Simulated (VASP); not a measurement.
Method: SCAN meta-GGA, VASP's PBE PAW potentials (set 64) (plane waves; VASP 6.6.1).

VASP input:

**POSCAR**
```
EuO
1.0
  0.0000000000   2.4550204114   2.4550204114
  2.4550204114   0.0000000000   2.4550204114
  2.4550204114   2.4550204114   0.0000000000
Eu O
1 1
direct
  0.0000000000   0.0000000000   0.0000000000
  0.5000000000   0.5000000000   0.5000000000
```

**INCAR**
```
! general
SYSTEM =EuO
PREC   =Accurate
ENCUT  =520
LREAL  =.False.   ! projection in real space or not
LASPH  =.True.

! electronic loop
EDIFF  =1E-7   ! SCF stop (eV)
NELM   =100   ! most electronic steps
ALGO   =Normal   ! blocked Davidson
LMAXMIX=6   ! l cut-off of mixed one-centre charges
LMIXTAU=.True.

! smearing
ISMEAR =0   ! Gaussian
SIGMA  =0.05   ! width (eV)

! functional
METAGGA=SCAN

! ions
ISIF   =2   ! forces and stress, cell fixed

! output
LWAVE  =.False.
LCHARG =.False.
```

KPOINTS:
```
Automatic mesh
0
Gamma
  9 9 9
```

POTCAR, in this order: Eu_2 O (PBE.64 set). Program: vasp_std.

Output of the run:

**OSZICAR**
```
       N       E                     dE             d eps       ncg     rms          rms(c)
DAV:   1     0.483752169095E+02    0.48375E+02   -0.65286E+03   818   0.127E+03
DAV:   2    -0.520384211116E+02   -0.10041E+03   -0.92404E+02  1138   0.340E+02
DAV:   3    -0.596511551330E+02   -0.76127E+01   -0.74944E+01  1202   0.969E+01
DAV:   4    -0.597553120352E+02   -0.10416E+00   -0.10392E+00  1283   0.951E+00
DAV:   5    -0.597559742729E+02   -0.66224E-03   -0.66174E-03  1117   0.576E-01    0.191E+01
DAV:   6    -0.554709977328E+02    0.42850E+01   -0.85586E+00  1172   0.319E+01    0.164E+01
DAV:   7    -0.554409376274E+02    0.30060E-01   -0.69151E-01  1156   0.108E+01    0.100E+01
DAV:   8    -0.545913349238E+02    0.84960E+00   -0.57814E-01  1017   0.105E+01    0.543E-01
DAV:   9    -0.553222726851E+02   -0.73094E+00   -0.51511E-01  1154   0.829E+00    0.185E+00
DAV:  10    -0.554755191795E+02   -0.15325E+00   -0.71217E-02  1140   0.275E+00    0.118E+00
DAV:  11    -0.554817647061E+02   -0.62455E-02   -0.29994E-03  1205   0.646E-01    0.983E-01
DAV:  12    -0.554872116287E+02   -0.54469E-02   -0.50702E-02  1084   0.192E+00    0.103E-01
DAV:  13    -0.554884511117E+02   -0.12395E-02   -0.33433E-03  1176   0.695E-01    0.227E-01
DAV:  14    -0.554885472139E+02   -0.96102E-04   -0.56026E-04   955   0.247E-01    0.127E-01
DAV:  15    -0.554881346942E+02    0.41252E-03   -0.21820E-04  1131   0.200E-01    0.101E-01
DAV:  16    -0.554880677678E+02    0.66926E-04   -0.37784E-04   951   0.168E-01    0.759E-03
DAV:  17    -0.554880444048E+02    0.23363E-04   -0.46752E-05  1142   0.772E-02    0.158E-02
DAV:  18    -0.554880542509E+02   -0.98460E-05   -0.65869E-06   913   0.233E-02    0.534E-03
DAV:  19    -0.554880626153E+02   -0.83644E-05   -0.33121E-06  1230   0.162E-02    0.180E-03
DAV:  20    -0.554880623734E+02    0.24191E-06   -0.26443E-07   800   0.822E-03    0.168E-03
DAV:  21    -0.554880638748E+02   -0.15014E-05   -0.40592E-08   485   0.297E-03    0.208E-03
DAV:  22    -0.554880631489E+02    0.72586E-06   -0.54805E-08   430   0.423E-03    0.113E-03
DAV:  23    -0.554880621780E+02    0.97093E-06   -0.67061E-08   430   0.328E-03    0.413E-04
DAV:  24    -0.554880625135E+02   -0.33550E-06   -0.29740E-08   430   0.356E-03    0.192E-04
DAV:  25    -0.554880624232E+02    0.90269E-07   -0.15358E-08   430   0.209E-03
   1 F= -.55488062E+02 E0= -.55488062E+02  d E =-.547490E-15
```

### OUTCAR
```
------------------------ aborting loop because EDIFF is reached ----------------------------------------
  FORCE on cell =-STRESS in cart. coord.  units (eV):
  Direction    XX          YY          ZZ          XY          YZ          ZX
  --------------------------------------------------------------------------------------
  Total       -0.0046197     -0.0046197     -0.0046197     -0.0000000     -0.0000000      0.0000000
  in kB       -0.2501112     -0.2501112     -0.2501112     -0.0000000     -0.0000000      0.0000000
  external PRESSURE =      -0.2501112 kB  Pullay stress =       0.0000000 kB
  volume of cell :       29.59
      direct lattice vectors                 reciprocal lattice vectors
     0.000000000  2.455020411  2.455020411    -0.203664294  0.203664294  0.203664294
     2.455020411  0.000000000  2.455020411     0.203664294 -0.203664294  0.203664294
     2.455020411  2.455020411  0.000000000     0.203664294  0.203664294 -0.203664294
 POSITION                                       TOTAL-FORCE (eV/Angst)
 -----------------------------------------------------------------------------------
      0.00000      0.00000      0.00000        -0.000000      0.000000     -0.000000
      2.45502      2.45502      2.45502         0.000000     -0.000000      0.000000
 -----------------------------------------------------------------------------------
    total drift:                                0.000000      0.000000      0.000000
  FREE ENERGIE OF THE ION-ELECTRON SYSTEM (eV)
  ---------------------------------------------------
  free  energy   TOTEN  =       -55.4880624232 eV

  energy  without entropy=      -55.4880624232  energy(sigma->0) =      -55.48806242
```
(Selected blocks of OUTCAR.)

The 4f electrons are frozen in the core of the lanthanide potential, so 4f levels, which can set the real gap, and their magnetism are missing.

The compound is EuO in the rock salt structure. It was relaxed first, which changed the volume by -13 %.
